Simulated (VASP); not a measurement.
Level of theory: PBEsol GGA, VASP's PBE PAW potentials (set 64) (plane waves; VASP).

VASP input:

### POSCAR
```
Mg3Sb2
1.0
  2.2790155319  -3.9473708510   0.0000000000
  2.2790155319   3.9473708510   0.0000000000
  0.0000000000   0.0000000000   7.1789975722
Mg Sb
3 2
Cartesian
  2.2790155319  -3.9473708510   0.0000000000
  2.2790155319   1.3157929152   4.5437758377
  2.2790155319  -1.3157929152   2.6352217345
  2.2790155319   1.3157929152   1.6072921996
  2.2790155319  -1.3157929152   5.5717053726
```

File KPOINTS:
```
Automatic mesh
0
Gamma
7 7 4
0 0 0
```

### INCAR
```
SYSTEM = Mg3Sb2
PREC = Accurate
ENCUT = 400
EDIFF = 1E-8
NELM = 100
ALGO = Normal
LREAL = .FALSE.
LASPH = .TRUE.
ISMEAR = 0
SIGMA = 0.01
GGA = PS
LMAXMIX = 4
LWAVE = .FALSE.
LCHARG = .FALSE.
IBRION = 8
NSW = 1
LEPSILON = .TRUE.
```

POTCAR, in this order: Mg Sb (PBE.64 set). Program: vasp_std.

The run wrote:

File OUTCAR:
```


 HEAD OF MICROSCOPIC STATIC DIELECTRIC TENSOR (INDEPENDENT PARTICLE, excluding Hartree and local field effects)
 ------------------------------------------------------
          16.445371    -0.000000    -0.000000
           0.000000    16.445372     0.000000
           0.000000    -0.000000    17.339173
 ------------------------------------------------------

 MACROSCOPIC STATIC DIELECTRIC TENSOR (including local field effects in DFT)
 ------------------------------------------------------
          15.127569     0.000000     0.000000
           0.000000    15.127571    -0.000000
           0.000000    -0.000000    16.159778
 ------------------------------------------------------

 PIEZOELECTRIC TENSOR (including local field effects)  for field in x, y, z        (e  Angst)
          XX          YY          ZZ          XY          YZ          ZX
  --------------------------------------------------------------------------------
  x     0.00000     0.00000     0.00000     0.00000     0.00000     0.00000
  y     0.00000     0.00000     0.00000     0.00000     0.00000     0.00000
  z     0.00000     0.00000     0.00000     0.00000     0.00000     0.00000

 PIEZOELECTRIC TENSOR (including local field effects)  for field in x, y, z        (C/m^2)
          XX          YY          ZZ          XY          YZ          ZX
  --------------------------------------------------------------------------------
  x     0.00000     0.00000     0.00000     0.00000     0.00000     0.00000
  y     0.00000     0.00000     0.00000     0.00000     0.00000     0.00000
  z     0.00000     0.00000     0.00000     0.00000     0.00000     0.00000

 BORN EFFECTIVE CHARGES (including local field effects) (in |e|, cummulative output)
 ---------------------------------------------------------------------------------
 ion    1
    1     3.25848     0.00000     0.00000
    2     0.00000     3.25848     0.00000
    3     0.00000    -0.00000     3.00458
 ion    2
    1     1.88567     0.00000     0.00000
    2     0.00000     1.88567     0.00000
    3    -0.00000    -0.00000     1.83545
 ion    3
    1     1.88567     0.00000     0.00000
    2     0.00000     1.88567     0.00000
    3    -0.00000    -0.00000     1.83545
 ion    4
    1    -3.51491     0.00000     0.00000
    2     0.00000    -3.51491    -0.00000
    3    -0.00000     0.00000    -3.33774
 ion    5
    1    -3.51491     0.00000     0.00000
    2     0.00000    -3.51491    -0.00000
    3    -0.00000     0.00000    -3.33774
```
(Selected blocks of OUTCAR.)

The dielectric response may not be converged in the k-mesh; for small gaps it tends to come out too large. Tensors are in the Cartesian frame of the cell as typed.

The compound is Mg3Sb2 in the a-la2o3 structure. It was relaxed first.
